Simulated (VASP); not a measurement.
All values below come from LDA (Ceperley-Alder, Perdew-Zunger) + U (Dudarev), VASP's LDA PAW potentials (set 64) (plane waves; VASP).

Input for VASP

**INCAR**
```
! general
SYSTEM    =  ZnS
PREC      =  Accurate
ENCUT     =  300   ! plane-wave cut-off (eV)
LREAL     =  Auto   ! projection in real space or not
LASPH     =  .TRUE.

! electronic loop
EDIFF     =  1E-6
NELM      =  100
ALGO      =  Normal
LMAXMIX   =  4   ! l cut-off of mixed one-centre charges

! smearing
ISMEAR    =  0
SIGMA     =  0.01

! DFT+U
LDAU      =  .TRUE.
LDAUTYPE  =  2   ! Dudarev
LDAUL     =  2 -1
LDAUU     =  8.0 0
LDAUJ     =  0 0

! ions
ISIF      =  2

! output
LWAVE     =  .FALSE.
LCHARG    =  .FALSE.
```

KPOINTS:
```
Automatic
0
Gamma
  7 7 1
0.5 0.5 0.5
```

### POSCAR
```
ZnS
3.8455550
  1.0000000000   0.0000000000   0.0000000000
 -0.4999998700   0.8660253201   0.0000000000
  0.0000000000   0.0000000000  11.4500213883
Zn S
14 14
Cartesian
  0.5000005433   0.2886748180   0.8186765293
 -0.0000004133   0.5773505021   6.5436872234
  0.0000000000   0.0000000000   7.3612187506
  0.0000000000   0.0000000000   1.6362080564
 -0.0000004133   0.5773505021   8.9962818048
  0.5000005433   0.2886748180   3.2712711106
  0.0000000000   0.0000000000   4.0899476399
  0.0000000000   0.0000000000   9.8149583341
  0.5000005433   0.2886748180  10.6324898612
 -0.0000004133   0.5773505021   4.9074791670
 -0.0000004133   0.5773505021   2.4537395835
  0.5000005433   0.2886748180   8.1787502777
 -0.0000004133   0.5773505021   0.0000000000
  0.5000005433   0.2886748180   5.7250106942
 -0.0000004133   0.5773505021   5.5189103092
  0.5000005433   0.2886748180  11.2439210033
 -0.0000004133   0.5773505021   0.6137211464
  0.5000005433   0.2886748180   6.3387318406
  0.5000005433   0.2886748180   3.8849922571
 -0.0000004133   0.5773505021   9.6100029512
  0.0000000000   0.0000000000   4.7025237842
  0.0000000000   0.0000000000  10.4275344784
  0.5000005433   0.2886748180   8.7913264220
 -0.0000004133   0.5773505021   3.0663157278
  0.0000000000   0.0000000000   2.2487842007
  0.0000000000   0.0000000000   7.9737948948
  0.5000005433   0.2886748180   1.4312526735
 -0.0000004133   0.5773505021   7.1562633677
```

POTCAR, in this order: Zn S (LDA.64 set). Program: vasp_std.

Output of the run:

OSZICAR:
```
       N       E                     dE             d eps       ncg     rms          rms(c)
DAV:   1     0.190927930712E+04    0.19093E+04   -0.83308E+04  4904   0.141E+03
DAV:   2     0.228993421973E+03   -0.16803E+04   -0.16132E+04  4832   0.375E+02
DAV:   3    -0.925370601966E+02   -0.32153E+03   -0.31260E+03  5264   0.157E+02
DAV:   4    -0.111036272285E+03   -0.18499E+02   -0.18369E+02  5481   0.385E+01
DAV:   5    -0.111349208693E+03   -0.31294E+00   -0.31224E+00  5544   0.439E+00    0.301E+01
DAV:   6    -0.107277706951E+03    0.40715E+01   -0.87518E+00  6584   0.181E+01    0.207E+01
DAV:   7    -0.107296023361E+03   -0.18316E-01   -0.79711E+00  5472   0.699E+00    0.336E+00
DAV:   8    -0.107023512078E+03    0.27251E+00   -0.14170E+00  5472   0.484E+00    0.176E+00
DAV:   9    -0.107015994629E+03    0.75174E-02   -0.28855E-01  5600   0.249E+00    0.753E-01
DAV:  10    -0.107014569348E+03    0.14253E-02   -0.25268E-02  5592   0.172E+00    0.369E-01
DAV:  11    -0.107014452019E+03    0.11733E-03   -0.33538E-03  5736   0.547E-01    0.156E-01
DAV:  12    -0.107014632835E+03   -0.18082E-03   -0.14492E-03  5288   0.234E-01    0.589E-02
DAV:  13    -0.107014637925E+03   -0.50901E-05   -0.28941E-04  5232   0.178E-01    0.396E-02
DAV:  14    -0.107014647820E+03   -0.98952E-05   -0.71088E-05  5672   0.603E-02    0.447E-02
DAV:  15    -0.107014642742E+03    0.50780E-05   -0.20503E-05  5400   0.536E-02    0.410E-03
DAV:  16    -0.107014643269E+03   -0.52692E-06   -0.10826E-05  5096   0.162E-02    0.555E-03
DAV:  17    -0.107014643219E+03    0.50200E-07   -0.12798E-06  2896   0.905E-03
   1 F= -.10701464E+03 E0= -.10701464E+03  d E =-.747505E-12
```

### OUTCAR
```
------------------------ aborting loop because EDIFF is reached ----------------------------------------
  FORCE on cell =-STRESS in cart. coord.  units (eV):
  Direction    XX          YY          ZZ          XY          YZ          ZX
  --------------------------------------------------------------------------------------
  Total      -32.3659593    -32.3659530    -32.7378761     -0.0000049     -0.0000000      0.0000000
  in kB      -91.9570640    -91.9570462    -93.0137414     -0.0000138     -0.0000000      0.0000000
  external PRESSURE =     -92.3092838 kB  Pullay stress =       0.0000000 kB
  volume of cell :      563.92
      direct lattice vectors                 reciprocal lattice vectors
     3.845555000  0.000000000  0.000000000     0.260040488  0.150134421  0.000000000
    -1.922777000  3.330348000  0.000000000     0.000000000  0.300268921  0.000000000
     0.000000000  0.000000000 44.031687000     0.000000000  0.000000000  0.022710917
  FREE ENERGIE OF THE ION-ELECTRON SYSTEM (eV)
  ---------------------------------------------------
  free  energy   TOTEN  =      -107.0146432191 eV

  energy  without entropy=     -107.0146432191  energy(sigma->0) =     -107.01464322
```
(Selected blocks of OUTCAR.)

**OUTCAR**
```
 val. band max:        1.3012127545   @ k =  -0.0714   0.0714   0.5000

 cond. band min:       4.0157019353   @ k =  -0.0714   0.0714   0.5000


 Fermi energy:         1.3462005026

 k-point     1 :       0.0714    0.0714    0.5000
  band No.  band energies     occupation
      1     -11.1282      2.00000
      2     -11.1282      2.00000
      3     -11.0687      2.00000
      4     -11.0687      2.00000
      5     -10.9602      2.00000
      6     -10.9602      2.00000
      7     -10.8244      2.00000
      8     -10.8244      2.00000
      9     -10.6886      2.00000
     10     -10.6886      2.00000
     11     -10.5807      2.00000
     12     -10.5807      2.00000
     13     -10.5219      2.00000
     14     -10.5219      2.00000
     15      -7.8517      2.00000
     16      -7.8517      2.00000
     17      -7.8474      2.00000
     18      -7.8474      2.00000
     19      -7.8408      2.00000
     20      -7.8408      2.00000
     21      -7.8371      2.00000
     22      -7.8371      2.00000
     23      -7.8277      2.00000
     24      -7.8277      2.00000
     25      -7.8245      2.00000
     26      -7.8245      2.00000
     27      -7.8219      2.00000
     28      -7.8219      2.00000
     29      -7.8078      2.00000
     30      -7.8078      2.00000
     31      -7.8052      2.00000
     32      -7.8052      2.00000
     33      -7.8021      2.00000
     34      -7.8021      2.00000
     35      -7.7924      2.00000
     36      -7.7924      2.00000
     37      -7.7894      2.00000
     38      -7.7894      2.00000
     39      -7.7805      2.00000
     40      -7.7805      2.00000
     41      -7.7770      2.00000
     42      -7.7770      2.00000
     43      -7.7742      2.00000
     44      -7.7742      2.00000
     45      -7.7688      2.00000
     46      -7.7688      2.00000
     47      -7.7416      2.00000
     48      -7.7416      2.00000
     49      -7.6393      2.00000
     50      -7.6393      2.00000
     51      -7.5316      2.00000
...
```

At this cut-off the stress carries a Pulay error, which pulls relaxed volumes low.

The structure comes from a computed database's ZnS entry; how it stands against other phases isn't given here. The cell was not relaxed at this level. The half-shifted k-mesh misses Γ, where ZnS has its band edges, so the band edges printed above are those of the mesh alone and the gap between them is too wide. The run is one of a series of settings (LDAU = .TRUE., LDAUJ = 0 0, LDAUL = 2 -1, LDAUTYPE = 2, LDAUU = 8.0 0 against the base run), some of them coarse on purpose.
